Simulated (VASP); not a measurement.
A run of VASP 6.6.1 is set up as follows.

Contents of INCAR:

```
ALGO = Normal
DIPOL = 0.5 0.5 0.370
EDIFF = 1E-7
ENCUT = 520
GGA = PS
IDIPOL = 3
ISIF = 2
ISMEAR = 0
LASPH = True
LCHARG = True
LDIPOL = True
LELF = True
LREAL = False
LVACPOTAV = True
LVHAR = True
LWAVE = False
NBANDS = 20
NELM = 100
PREC = Accurate
SIGMA = 0.04
```

KPOINTS

```
k-points
0
Gamma
  12 12 1
```

POSCAR

```
Te2W
1.0
    3.4112733953      0.0000000000      0.0000000000
   -1.7056366976      2.9542494195      0.0000000000
    0.0000000000      0.0000000000     25.3200000000
Te W
2 1
Direct
    0.6666666667      0.3333333333      0.2968080505
    0.6666666667      0.3333333333      0.4422085342
    0.3333333333      0.6666666667      0.3695732991
```

Potentials or basis: VASP PAW PBE potentials, release 64 (Te, W_sv).

Launch:

```bash
$ cat potpaw_PBE.64/Te/POTCAR potpaw_PBE.64/W_sv/POTCAR > POTCAR
$ mpirun -np 1 vasp_std > vasp.out
```

**Question.** Estimate the largest force.

**Answer.** 0.141 eV/Å.

**Question.** Predict the ionisation potential of the upper face.

**Answer.** 4.69 eV.

**Question.** Predict the band gap on the k mesh.

**Answer.** 1.27 eV, indirect (least direct gap 1.51 eV).

Forces on the atoms (eV/Å):
```
Te   0.000  0.000 -0.099
Te   0.000  0.000  0.141
W    0.000  0.000 -0.041
```

Caveat: the PAW data sets were made with another functional, which shifts forces and pressure a little; spin-orbit coupling is left out, which moves the levels of the heavy elements.

Run time: the PBEsol single point behind this (3 atoms in its input) took 3.7 min on one MPI rank of Intel Xeon Platinum 8259CL (Skylake/Cascade Lake). The host was shared, so the time is rough.
